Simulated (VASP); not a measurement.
Computed with PBE GGA, VASP's PBE PAW potentials (set 64) (plane waves; VASP).

VASP ran on this input.

File KPOINTS:
```
K-points
0
gamma
  11 11 1
```

File POSCAR:
```
Cu on Ni
1
    2.5526550000     0.0000000000     0.0000000000
   -1.2763280000     2.2106640000     0.0000000000
    0.0000000000     0.0000000000    29.5495220000
Ni Cu
4 4
Direct
  0.0000000000   0.0000000000   0.2591344089
  0.6666670000   0.3333330000   0.3256843987
  0.3333330000   0.6666670000   0.3929974707
  0.0000000000   0.0000000000   0.4607076893
  0.3333330000   0.6666670000   0.5307861424
  0.6666670000   0.3333330000   0.6021724991
  0.0000000000   0.0000000000   0.6735778321
  0.3333330000   0.6666670000   0.7443895589
```

### INCAR
```
ALGO=Normal
DIPOL=0.5 0.5 0.5
EDIFF=1E-6
ENCUT=350
GGA=PE
IDIPOL=3
ISMEAR=1
ISPIN=2
LASPH=T
LCHARG=F
LDIPOL=T
LMAXMIX=4
LORBIT=11
LREAL=Auto
LVHAR=T
LWAVE=F
MAGMOM=0.7 0.7 0.7 0.7 0.0 0.0 0.0 0.0
NELM=100
NELMIN=4
PREC=Normal
SIGMA=0.1
SYMPREC=1E-4
SYSTEM=Cu on Ni
```

POTCAR, in this order: Ni Cu (PBE.64 set). Program: vasp_std. Read from the step before: WAVECAR.

What VASP printed:

### OUTCAR
```
 ion  position               nearest neighbor table
   1  0.000  0.000  0.259-   2 2.46   2 2.46   2 2.46
   2  0.667  0.333  0.326-   1 2.46   1 2.46   1 2.46   3 2.48   3 2.48   3 2.48
   3  0.333  0.667  0.393-   2 2.48   2 2.48   2 2.48   4 2.49   4 2.49   4 2.49
   4  0.000  0.000  0.461-   3 2.49   3 2.49   3 2.49   5 2.54   5 2.54   5 2.54
   5  0.333  0.667  0.531-   4 2.54   4 2.54   4 2.54   6 2.57   6 2.57   6 2.57
   6  0.667  0.333  0.602-   5 2.57   5 2.57   5 2.57   7 2.57   7 2.57   7 2.57
   7  0.000  0.000  0.674-   8 2.56   8 2.56   8 2.56   6 2.57   6 2.57   6 2.57
   8  0.333  0.667  0.744-   7 2.56   7 2.56   7 2.56
  LATTYP: Found a hexagonal cell.
 ALAT       =     2.5526550000
 C/A-ratio  =    11.5759951893
 Subroutine PRICEL returns:
 Original cell was already a primitive cell.
 Subroutine GETGRP returns: Found  6 space group operations
The static configuration has the point symmetry C_3v.
The dynamic configuration has the point symmetry C_3v.
The overall configuration has the point symmetry C_3v.
 Subroutine INISYM returns: Found  6 space group operations
 Subroutine IBZKPT returns following result:
 Found     16 irreducible k-points:

 Following reciprocal coordinates:
            Coordinates               Weight
  0.000000  0.000000  0.000000      1.000000
  0.090909  0.000000  0.000000      6.000000
  0.181818 -0.000000  0.000000      6.000000
  0.272727 -0.000000  0.000000      6.000000
  0.363636  0.000000  0.000000      6.000000
  0.454545 -0.000000  0.000000      6.000000
  0.090909  0.090909  0.000000      6.000000
  0.181818  0.090909  0.000000     12.000000
  0.272727  0.090909  0.000000     12.000000
  0.363636  0.090909  0.000000     12.000000
  0.454545  0.090909  0.000000      6.000000
  0.181818  0.181818  0.000000      6.000000
  0.272727  0.181818  0.000000     12.000000
  0.363636  0.181818  0.000000     12.000000
  0.272727  0.272727  0.000000      6.000000
  0.363636  0.272727  0.000000      6.000000
...
```

OSZICAR:
```
       N       E                     dE             d eps       ncg     rms          rms(c)
DAV:   1    -0.356417221369E+02   -0.35642E+02   -0.18304E-01  6241   0.660E+00    0.279E+00
DAV:   2    -0.619834031908E+02   -0.26342E+02   -0.79088E+01  5492   0.184E+02    0.511E+01
DAV:   3    -0.398091363414E+02    0.22174E+02   -0.52220E+01  6028   0.818E+01    0.231E+01
DAV:   4    -0.358338699332E+02    0.39753E+01   -0.11201E+01  5527   0.518E+01    0.837E+00
DAV:   5    -0.356272914352E+02    0.20658E+00   -0.19081E+00  4617   0.183E+01    0.359E+00
DAV:   6    -0.356161143523E+02    0.11177E-01   -0.52875E-01  4652   0.133E+01    0.272E+00
DAV:   7    -0.356276627203E+02   -0.11548E-01   -0.29544E-01  4178   0.765E+00    0.251E+00
DAV:   8    -0.356256680557E+02    0.19947E-02   -0.42965E-01  4613   0.102E+01    0.383E+00
DAV:   9    -0.356270909833E+02   -0.14229E-02   -0.14299E-02  3445   0.984E-01    0.382E+00
DAV:  10    -0.356205275726E+02    0.65634E-02   -0.36360E-03  6009   0.743E-01    0.349E+00
DAV:  11    -0.356333013815E+02   -0.12774E-01   -0.16422E-02  5060   0.191E+00    0.435E+00
DAV:  12    -0.356177837446E+02    0.15518E-01   -0.19500E-02  4136   0.212E+00    0.321E+00
DAV:  13    -0.356102064062E+02    0.75773E-02   -0.15940E-02  4706   0.155E+00    0.225E+00
DAV:  14    -0.356102847381E+02   -0.78332E-04   -0.89255E-03  3842   0.126E+00    0.170E+00
DAV:  15    -0.356096848001E+02    0.59994E-03   -0.96378E-03  3986   0.155E+00    0.123E+00
DAV:  16    -0.356112094876E+02   -0.15247E-02   -0.17231E-02  4864   0.137E+00    0.127E+00
DAV:  17    -0.356115524010E+02   -0.34291E-03   -0.14227E-03  3530   0.461E-01    0.126E+00
DAV:  18    -0.356114319971E+02    0.12040E-03   -0.25807E-04  4584   0.289E-01    0.129E+00
DAV:  19    -0.356107445344E+02    0.68746E-03   -0.26836E-04  3650   0.265E-01    0.122E+00
DAV:  20    -0.356103688286E+02    0.37571E-03   -0.38805E-04  4529   0.268E-01    0.116E+00
DAV:  21    -0.356107495947E+02   -0.38077E-03   -0.12004E-04  3775   0.196E-01    0.120E+00
DAV:  22    -0.356112576463E+02   -0.50805E-03   -0.90964E-05  4082   0.143E-01    0.125E+00
DAV:  23    -0.356115434258E+02   -0.28578E-03   -0.72651E-05  5035   0.172E-01    0.126E+00
DAV:  24    -0.356119365485E+02   -0.39312E-03   -0.13754E-04  5071   0.205E-01    0.129E+00
DAV:  25    -0.356125375251E+02   -0.60098E-03   -0.16054E-04  3859   0.153E-01    0.136E+00
DAV:  26    -0.356126168579E+02   -0.79333E-04   -0.14756E-05  4342   0.459E-02    0.137E+00
DAV:  27    -0.356126971344E+02   -0.80277E-04   -0.33370E-06  2726   0.324E-02    0.138E+00
DAV:  28    -0.356127960293E+02   -0.98895E-04   -0.40484E-06  2965   0.266E-02    0.139E+00
DAV:  29    -0.356127775521E+02    0.18477E-04   -0.13734E-06  1848   0.161E-02    0.139E+00
DAV:  30    -0.356127794274E+02   -0.18753E-05   -0.16611E-07  1764   0.347E-03    0.139E+00
DAV:  31    -0.356127710522E+02    0.83752E-05   -0.10504E-07  1737   0.460E-03    0.139E+00
DAV:  32    -0.356127760607E+02   -0.50086E-05   -0.11002E-07  1722   0.591E-03    0.139E+00
DAV:  33    -0.356127774161E+02   -0.13554E-05   -0.40851E-08  1761   0.294E-03    0.139E+00
DAV:  34    -0.356126614384E+02    0.11598E-03   -0.75368E-06  3295   0.305E-02    0.138E+00
DAV:  35    -0.356123834577E+02    0.27798E-03   -0.29178E-05  3617   0.435E-02    0.135E+00
DAV:  36    -0.356118114146E+02    0.57204E-03   -0.85002E-05  4205   0.148E-01    0.128E+00
DAV:  37    -0.356109867037E+02    0.82471E-03   -0.23315E-04  3840   0.190E-01    0.119E+00
DAV:  38    -0.356101714474E+02    0.81526E-03   -0.28898E-04  3924   0.216E-01    0.108E+00
DAV:  39    -0.356091626277E+02    0.10088E-02   -0.42715E-04  4181   0.318E-01    0.942E-01
DAV:  40    -0.356080144461E+02    0.11482E-02   -0.80678E-04  4177   0.559E-01    0.768E-01
DAV:  41    -0.356071910410E+02    0.82341E-03   -0.74837E-04  4508   0.418E-01    0.608E-01
DAV:  42    -0.356066033368E+02    0.58770E-03   -0.50101E-04  4253   0.340E-01    0.470E-01
DAV:  43    -0.356061490945E+02    0.45424E-03   -0.41857E-04  4316   0.340E-01    0.338E-01
DAV:  44    -0.356057766808E+02    0.37241E-03   -0.46776E-04  4169   0.353E-01    0.204E-01
DAV:  45    -0.356056802330E+02    0.96448E-04   -0.20172E-04  4703   0.174E-01    0.142E-01
DAV:  46    -0.356056748781E+02    0.53549E-05   -0.37460E-05  3743   0.836E-02    0.111E-01
DAV:  47    -0.356057353787E+02   -0.60501E-04   -0.41040E-05  4569   0.167E-01    0.771E-02
DAV:  48    -0.356058142904E+02   -0.78912E-04   -0.51535E-05  5021   0.134E-01    0.495E-02
DAV:  49    -0.356058723580E+02   -0.58068E-04   -0.17773E-05  3639   0.396E-02    0.341E-02
DAV:  50    -0.356059532142E+02   -0.80856E-04   -0.10811E-05  3200   0.320E-02    0.222E-02
DAV:  51    -0.356060618068E+02   -0.10859E-03   -0.91648E-06  3408   0.233E-02    0.192E-02
DAV:  52    -0.356061290300E+02   -0.67223E-04   -0.51992E-06  2751   0.430E-02    0.100E-02
DAV:  53    -0.356061711578E+02   -0.42128E-04   -0.19283E-06  2166   0.235E-02    0.787E-03
DAV:  54    -0.356061973012E+02   -0.26143E-04   -0.18229E-06  2189   0.245E-02    0.577E-03
DAV:  55    -0.356062122059E+02   -0.14905E-04   -0.12473E-06  2142   0.123E-02    0.622E-03
DAV:  56    -0.356062168374E+02   -0.46315E-05   -0.96622E-07  2027   0.131E-02    0.473E-03
DAV:  57    -0.356062197734E+02   -0.29360E-05   -0.67858E-07  1864   0.955E-03    0.300E-03
DAV:  58    -0.356062232758E+02   -0.35024E-05   -0.32075E-07  1981   0.102E-02    0.451E-03
DAV:  59    -0.356062236680E+02   -0.39218E-06   -0.18656E-07  1818   0.594E-03
   1 F= -.35606224E+02 E0= -.35605772E+02  d E =-.135619E-02  mag=     2.2924
```

File OUTCAR:
```
------------------------ aborting loop because EDIFF is reached ----------------------------------------
  FORCE on cell =-STRESS in cart. coord.  units (eV):
  Direction    XX          YY          ZZ          XY          YZ          ZX
  --------------------------------------------------------------------------------------
  Total       -3.4963571     -3.4963569     -0.3017953      0.0000008      0.0000000      0.0000000
  in kB      -33.5939481    -33.5939458     -2.8997313      0.0000076      0.0000000      0.0000000
  external PRESSURE =     -23.3625417 kB  Pullay stress =       0.0000000 kB
  volume of cell :      166.75
      direct lattice vectors                 reciprocal lattice vectors
     2.552655000  0.000000000  0.000000000     0.391748983  0.226176477  0.000000000
    -1.276328000  2.210664000  0.000000000     0.000000000  0.452352777  0.000000000
     0.000000000  0.000000000 29.549522000     0.000000000  0.000000000  0.033841495
 POSITION                                       TOTAL-FORCE (eV/Angst)
 -----------------------------------------------------------------------------------
      0.00000      0.00000      7.65730        -0.000000     -0.000000     -0.001142
      1.27633      0.73689      9.62382        -0.000000     -0.000000      0.003518
     -0.00000      1.47378     11.61289        -0.000000     -0.000000      0.011864
      0.00000      0.00000     13.61369         0.000000     -0.000000      0.005383
     -0.00000      1.47378     15.68448         0.000000     -0.000000     -0.006752
      1.27633      0.73689     17.79391        -0.000000      0.000000     -0.005381
      0.00000      0.00000     19.90390        -0.000000     -0.000000     -0.005059
     -0.00000      1.47378     21.99636         0.000000     -0.000000     -0.002431
 -----------------------------------------------------------------------------------
    total drift:                                0.000185     -0.000054     -0.026456
  FREE ENERGIE OF THE ION-ELECTRON SYSTEM (eV)
  ---------------------------------------------------
  free  energy   TOTEN  =       -35.6062236680 eV

  energy  without entropy=      -35.6048674829  energy(sigma->0) =      -35.60577161

 total charge

# of ion       s       p       d       tot
------------------------------------------
    1        0.476   0.351   8.294   9.121
    2        0.482   0.472   8.297   9.252
    3        0.483   0.465   8.294   9.243
    4        0.471   0.442   8.316   9.229
    5        0.449   0.384   9.166   9.998
    6        0.444   0.374   9.171   9.990
    7        0.444   0.372   9.176   9.992
    8        0.453   0.292   9.183   9.927
--------------------------------------------------
tot          3.702   3.153  69.896  76.751

 magnetization (x)

# of ion       s       p       d       tot
------------------------------------------
    1       -0.006  -0.023   0.691   0.662
    2       -0.008  -0.028   0.688   0.652
    3       -0.006  -0.024   0.641   0.610
    4       -0.006  -0.020   0.481   0.455
    5       -0.000  -0.007   0.003  -0.004
    6        0.000   0.000  -0.002  -0.001
    7       -0.001  -0.002  -0.000  -0.003
    8        0.002  -0.001   0.003   0.004
--------------------------------------------------
tot         -0.026  -0.105   2.506   2.375
```
(Selected blocks of OUTCAR.)

File OUTCAR:
```
 val. band max:        2.4262750578   @ k =   0.3636   0.2727   0.0000

 cond. band min:       2.4402558643   @ k =   0.3636   0.0000   0.0000


 Fermi energy:         2.4294839368

 spin component 1

 k-point     1 :       0.0000    0.0000    0.0000
  band No.  band energies     occupation
      1      -6.5829      1.00000
      2      -6.0237      1.00000
      3      -5.4894      1.00000
      4      -4.6126      1.00000
      5      -3.7580      1.00000
      6      -2.9352      1.00000
      7      -2.6019      1.00000
      8      -2.2097      1.00000
      9      -0.7137      1.00000
     10      -0.6484      1.00000
     11      -0.5601      1.00000
     12      -0.5601      1.00000
     13      -0.5095      1.00000
     14      -0.5095      1.00000
     15      -0.3744      1.00000
     16      -0.3721      1.00000
     17      -0.3721      1.00000
     18      -0.2288      1.00000
     19      -0.2287      1.00000
     20       0.0696      1.00000
     21       0.0696      1.00000
     22       0.0977      1.00000
     23       0.1565      1.00000
     24       0.1565      1.00000
     25       0.1863      1.00000
     26       0.2148      1.00000
     27       0.2148      1.00000
     28       0.2939      1.00000
     29       0.2939      1.00000
     30       0.3491      1.00000
     31       0.3936      1.00000
     32       0.3936      1.00000
     33       0.4862      1.00000
     34       0.4862      1.00000
     35       0.6550      1.00000
     36       0.6550      1.00000
     37       0.8020      1.00000
     38       0.8020      1.00000
     39       0.9995      1.00000
     40       1.1844      1.00000
     41       1.1844      1.00000
     42       1.3028      1.00000
     43       1.3028      1.00000
     44       1.6468      1.00000
     45       1.6468      1.00000
     46       1.8377      1.00000
     47       1.8377      1.00000
     48       1.8896      1.00000
     49       2.6710     -0.00168
...
```

The cell is a stack of two materials on one in-plane lattice.
